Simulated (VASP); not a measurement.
Data:

```xyz
6
Lattice="2.9381 0.0000 0.0000 -1.4690 2.5445 0.0000 0.0000 0.0000 7.5559" Properties=species:S:1:pos:R:3 pbc="T T T"
Na     0.0000     0.0000     7.5559
Ni     0.0000     1.6963     4.9943
Ni     1.4690     0.8482     2.5617
O      0.0000     1.6963     1.6003
O      1.4690     0.8482     5.9556
O      0.0000     0.0000     3.7780
```

These are PBEsol GGA, VASP's PBE PAW potentials (set 64) (plane waves; VASP) values and carry that method's errors. Settings: 520 eV cut-off, 13×13×5 Γ-centred mesh, tetrahedra with Blöchl corrections, potentials Na_pv Ni O.

The run has a spin-polarised start. It ended ferromagnetic, with 3.0 μB per cell. Other spin orders were not tried in this run.

Tabulate the total density of states (states/eV per cell) against energy (eV; zero at the valence-band maximum or, without a gap, the Fermi level).

```
E (eV) | DOS (states/eV)
    -9.98 |  0.00
    -9.86 |  0.00
    -9.62 |  0.00
    -9.50 |  0.00
    -9.26 |  0.00
    -9.14 |  0.00
    -8.90 |  0.00
    -8.78 |  0.00
    -8.66 |  0.00
    -8.42 |  0.00
    -8.30 |  0.00
    -8.06 |  0.00
    -7.94 |  0.00
    -7.82 | # 0.43
    -7.58 | ## 0.97
    -7.46 | ### 1.24
    -7.22 | ##### 2.13
    -7.10 | ###### 2.53
    -6.86 | ###### 2.51
    -6.74 | ######### 4.18
    -6.62 | ######## 3.66
    -6.38 | ############## 6.09
    -6.26 | ######## 3.56
    -6.02 | ####### 3.21
    -5.90 | ########### 4.77
    -5.78 | ############ 5.49
    -5.54 | ########### 4.72
    -5.42 | ######### 3.98
    -5.18 | ####### 3.16
    -5.06 | ################## 7.99
    -4.82 | ############# 5.90
    -4.70 | ######## 3.67
    -4.58 | ########### 5.06
    -4.34 | ############ 5.22
    -4.22 | ############# 5.64
    -3.98 | ########### 4.89
    -3.86 | ############# 5.51
    -3.74 | ######## 3.62
    -3.50 | ######## 3.49
    -3.38 | ##### 2.18
    -3.14 | ### 1.17
    -3.02 | ### 1.15
    -2.78 | # 0.54
    -2.66 | ## 0.81
    -2.54 | ########### 4.82
    -2.30 | ############### 6.61
    -2.18 | ############ 5.42
    -1.94 | ######### 3.79
    -1.82 | ################# 7.63
    -1.70 | ############################## 13.2
    -1.46 | ########## 4.55
    -1.34 | ######################## 10.4
    -1.10 | ############### 6.52
    -0.98 | ########################### 12.0
    -0.74 | ########## 4.62
    -0.62 | ####### 2.88
    -0.50 | ##### 2.18
    -0.26 | ### 1.38
    -0.14 | ### 1.53
     0.10 | ########## 4.22
     0.22 | ############### 6.65
     0.34 | ####### 2.98
     0.58 | ####### 2.99
     0.70 | ####### 2.92
     0.94 | ##### 2.03
     1.06 | #### 1.77
     1.30 | #### 1.68
     1.42 | ####### 3.12
     1.54 | ######### 3.77
     1.78 |  0.18
     1.90 |  0.00
     2.14 |  0.00
     2.26 |  0.00
     2.38 |  0.00
     2.62 |  0.00
     2.74 |  0.00
     2.98 |  0.01
     3.10 |  0.02
     3.34 |  0.06
     3.46 |  0.08
```
Within 2 eV below the Fermi level the largest weight inside VASP's projection spheres is Ni d.

The structure comes from a computed database's NaNi2O3 entry (P-3m1); how it stands against other phases isn't given here. It was relaxed first, which changed the volume by -7 %.
